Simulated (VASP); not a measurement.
A VASP calculation is set up with these files.

**POSCAR**
```
VN
1
    0.0000000000     2.0700000000     2.0700000000
    2.0700000000     0.0000000000     2.0700000000
    2.0700000000     2.0700000000     0.0000000000
V N
1 1
Direct
  0.0000000000   0.0000000000   0.0000000000
  0.5000000000   0.5000000000   0.5000000000
```

KPOINTS:
```
Automatic mesh
0
Gamma
11 11 11
0 0 0
```

**INCAR**
```
SYSTEM = VN
PREC = Accurate
ENCUT = 520
EDIFF = 1E-6
NELM = 60
ALGO = Normal
LREAL = .FALSE.
LASPH = .TRUE.
ISMEAR = 1
SIGMA = 0.1
GGA = PE
LMAXMIX = 4
LWAVE = .FALSE.
LCHARG = .FALSE.
ISIF = 2
```

POTCAR, in this order: N V_sv (PBE.64 set). Program: vasp_std.

Output of the run:

**standard output**
```
 POSCAR found type information on POSCAR V N
 POSCAR found :  2 types and       2 ions
 Reading from existing POTCAR
 Reading from existing POTCAR
 WARNING: type information on POSCAR and POTCAR are incompatible
 POTCAR overwrites the type information in POSCAR
 typ   1 type information:  V  N
 WARNING: type information on POSCAR and POTCAR are incompatible
 POTCAR overwrites the type information in POSCAR
 typ   2 type information:  N  V
 LDA part: xc-table for (Slater+PW92), standard interpolation
 POSCAR, INCAR and KPOINTS ok, starting setup
 WAVECAR not read
 entering main loop
       N       E                     dE             d eps       ncg     rms          rms(c)
DAV:   1     0.167659421575E+03    0.16766E+03   -0.11642E+04  1456   0.162E+03
DAV:   2    -0.161776534632E+02   -0.18384E+03   -0.17897E+03  1546   0.447E+02
DAV:   3    -0.245017139145E+02   -0.83241E+01   -0.81422E+01  1583   0.947E+01
DAV:   4    -0.246589917062E+02   -0.15728E+00   -0.15711E+00  1681   0.119E+01
DAV:   5    -0.246616283310E+02   -0.26366E-02   -0.26361E-02  1645   0.126E+00    0.292E+01
DAV:   6    -0.205234405316E+02    0.41382E+01   -0.33396E+01  1806   0.731E+01    0.101E+01
DAV:   7    -0.194540208217E+02    0.10694E+01   -0.88692E+00  1697   0.376E+01    0.944E+00
DAV:   8    -0.193138770517E+02    0.14014E+00   -0.81414E-01  1548   0.136E+01    0.125E+00
DAV:   9    -0.192981769066E+02    0.15700E-01   -0.48007E-02  1544   0.319E+00    0.379E-01
DAV:  10    -0.192967866892E+02    0.13902E-02   -0.56684E-03  1921   0.980E-01    0.323E-01
DAV:  11    -0.192965127242E+02    0.27397E-03   -0.26152E-03  1466   0.681E-01    0.172E-01
DAV:  12    -0.192964503105E+02    0.62414E-04   -0.19011E-04  1471   0.197E-01    0.540E-02
DAV:  13    -0.192964478951E+02    0.24154E-05   -0.42248E-05  1561   0.734E-02    0.111E-02
DAV:  14    -0.192964472957E+02    0.59942E-06   -0.27746E-06  1443   0.198E-02

 -----------------------------------------------------------------------------
|                                                                             |
|           W    W    AA    RRRRR   N    N  II  N    N   GGGG   !!!           |
|           W    W   A  A   R    R  NN   N  II  NN   N  G    G  !!!           |
|           W    W  A    A  R    R  N N  N  II  N N  N  G       !!!           |
|           W WW W  AAAAAA  RRRRR   N  N N  II  N  N N  G  GGG   !            |
|           WW  WW  A    A  R   R   N   NN  II  N   NN  G    G                |
|           W    W  A    A  R    R  N    N  II  N    N   GGGG   !!!           |
|                                                                             |
|     Your highest band is occupied at some k-points! Unless you are          |
|     performing a calculation for an insulator or semiconductor, without     |
|     unoccupied bands, you have included TOO FEW BANDS!! Please increase     |
|     the parameter NBANDS in file INCAR to ensure that the highest band      |
|     is unoccupied at all k-points. It is always recommended to include      |
|     a few unoccupied bands to accelerate the convergence of                 |
|     molecular-dynamics runs (even for insulators or semiconductors),        |
|     since the presence of unoccupied bands improves wavefunction            |
|     prediction and helps to suppress 'band-crossings'.                      |
|                                                                             |
 -----------------------------------------------------------------------------

   1 F= -.19296447E+02 E0= -.19296492E+02  d E =0.135302E-03
```

### OUTCAR
```
------------------------ aborting loop because EDIFF is reached ----------------------------------------
  FORCE on cell =-STRESS in cart. coord.  units (eV):
  Direction    XX          YY          ZZ          XY          YZ          ZX
  --------------------------------------------------------------------------------------
  Total       -0.4996890     -0.4996890     -0.4996890      0.0000000      0.0000000      0.0000000
  in kB      -45.1304118    -45.1304118    -45.1304118      0.0000000      0.0000000      0.0000000
  external PRESSURE =     -45.1304118 kB  Pullay stress =       0.0000000 kB
  volume of cell :       17.74
      direct lattice vectors                 reciprocal lattice vectors
     0.000000000  2.070000000  2.070000000    -0.241545894  0.241545894  0.241545894
     2.070000000  0.000000000  2.070000000     0.241545894 -0.241545894  0.241545894
     2.070000000  2.070000000  0.000000000     0.241545894  0.241545894 -0.241545894
  FREE ENERGIE OF THE ION-ELECTRON SYSTEM (eV)
  ---------------------------------------------------
  free  energy   TOTEN  =       -19.2964472957 eV

  energy  without entropy=      -19.2965825975  energy(sigma->0) =      -19.29649240
```
(Selected blocks of OUTCAR.)

Question: Read the log: what went wrong, and how is it fixed?

Answer: The cause: POTCAR lists the elements in another order than POSCAR. The run ends without an error. Against the sound run, the pressure stays essentially unchanged. To mend it, use POTCAR V_sv N of the PBE.64 set.

The mended run (PBE GGA, plane waves, VASP's PBE PAW potentials (set 64)) converges, and its OSZICAR ends with
```
   1 F= -.19296447E+02 E0= -.19296492E+02  d E =0.135300E-03
```

The compound is VN in the rock salt structure, which distorts at low temperature. The cell was not relaxed at this level. The run is not spin-polarised, so no magnetic state was tried. VASP warned that the highest band is occupied, so more bands are needed.
